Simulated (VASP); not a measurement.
Calculation: LDA (Ceperley-Alder, Perdew-Zunger), VASP's LDA PAW potentials (set 64) (plane waves; VASP).

A VASP calculation is set up with these files.

KPOINTS:
```
k-points along high-symmetry lines
10
Line-mode
Reciprocal
  0.000000   0.000000   0.000000 ! GAMMA
  0.000000   0.500000   0.000000 ! M

  0.000000   0.500000   0.000000 ! M
 -0.333333   0.666667   0.000000 ! K

 -0.333333   0.666667   0.000000 ! K
  0.000000   0.000000   0.000000 ! GAMMA

  0.000000   0.000000   0.000000 ! GAMMA
  0.000000   0.000000   0.500000 ! A

  0.000000   0.000000   0.500000 ! A
  0.000000   0.500000   0.500000 ! L

  0.000000   0.500000   0.500000 ! L
 -0.333333   0.666667   0.500000 ! H

 -0.333333   0.666667   0.500000 ! H
  0.000000   0.000000   0.500000 ! A

  0.000000   0.500000   0.500000 ! L
  0.000000   0.500000   0.000000 ! M

 -0.333333   0.666667   0.500000 ! H
 -0.333333   0.666667   0.000000 ! K
```

INCAR:
```
ALGO = Normal
EDIFF = 1E-7
ENCUT = 400
ICHARG = 11
ISMEAR = 0
LASPH = T
LCHARG = F
LMAXMIX = 4
LORBIT = 11
LREAL = F
LWAVE = F
NELM = 100
PREC = Accurate
SIGMA = 0.05
SYSTEM = ZnS
```

File POSCAR:
```
ZnS
1
    1.8714451269    -3.2414380034     0.0000000000
    1.8714451269     3.2414380034     0.0000000000
    0.0000000000     0.0000000000     6.1318789867
Zn S
2 2
Direct
  0.6666670000   0.3333330000   0.5000851378
  0.3333330000   0.6666670000   0.0000851378
  0.6666670000   0.3333330000   0.8749148622
  0.3333330000   0.6666670000   0.3749148622
```

POTCAR, in this order: Zn S (LDA.64 set). Program: vasp_std. Read from the step before: CHGCAR.

The run wrote:

OSZICAR:
```
       N       E                     dE             d eps       ncg     rms          rms(c)
DAV:   1     0.209890264585E+03    0.20989E+03   -0.15408E+04  3960   0.171E+03
DAV:   2     0.326209051095E+01   -0.20663E+03   -0.20166E+03  4140   0.349E+02
DAV:   3    -0.150657284774E+02   -0.18328E+02   -0.18178E+02  4788   0.108E+02
DAV:   4    -0.154297958327E+02   -0.36407E+00   -0.36367E+00  4530   0.154E+01
DAV:   5    -0.154367473240E+02   -0.69515E-02   -0.69497E-02  4862   0.197E+00
DAV:   6    -0.154369394041E+02   -0.19208E-03   -0.19207E-03  4622   0.328E-01
DAV:   7    -0.154369474786E+02   -0.80746E-05   -0.80744E-05  4944   0.581E-02
DAV:   8    -0.154369476889E+02   -0.21025E-06   -0.21024E-06  4530   0.105E-02
DAV:   9    -0.154369476959E+02   -0.70440E-08   -0.69035E-08  3390   0.192E-03
   1 F= -.15436948E+02 E0= -.15436948E+02  d E =-.108047E-10
```

**OUTCAR**
```
 val. band max:        2.5191647163   @ k =   0.0000   0.0000   0.0000

 cond. band min:       4.7516867286   @ k =   0.0000   0.0000   0.0000



 k-point     1 :       0.0000    0.0000    0.0000
  band No.  band energies     occupation
      1     -11.0456      2.00000
      2      -9.9742      2.00000
      3      -4.2318      2.00000
      4      -4.2183      2.00000
      5      -4.2183      2.00000
      6      -4.1304      2.00000
      7      -4.1304      2.00000
      8      -3.7331      2.00000
      9      -3.7331      2.00000
     10      -3.6425      2.00000
     11      -3.6425      2.00000
     12      -3.4906      2.00000
     13      -3.2550      2.00000
     14       1.5274      2.00000
     15       1.5274      2.00000
     16       2.4362      2.00000
     17       2.5191      2.00000
     18       2.5192      2.00000
     19       4.7517      0.00000
     20       5.5100      0.00000
     21       8.6328      0.00000
     22       8.6339      0.00000

 k-point     2 :       0.0000    0.0556    0.0000
  band No.  band energies     occupation
      1     -11.0219      2.00000
      2      -9.9606      2.00000
      3      -4.2299      2.00000
      4      -4.2182      2.00000
      5      -4.2137      2.00000
      6      -4.1287      2.00000
      7      -4.1239      2.00000
      8      -3.7366      2.00000
      9      -3.7337      2.00000
     10      -3.6695      2.00000
     11      -3.6415      2.00000
     12      -3.4616      2.00000
     13      -3.2268      2.00000
     14       1.3254      2.00000
     15       1.4694      2.00000
     16       2.2808      2.00000
     17       2.4079      2.00000
     18       2.4896      2.00000
     19       4.9691      0.00000
     20       5.6983      0.00000
     21       8.5047      0.00000
     22       8.7026      0.00000

 k-point     3 :       0.0000    0.1111    0.0000
  band No.  band energies     occupation
      1     -10.9521      2.00000
      2      -9.9214      2.00000
...
```

The density is held fixed in this step, so its total energy and stress have no physical meaning.

The compound is ZnS in the wurtzite structure, the high-temperature form. It was relaxed first, which changed the volume by -6 %.
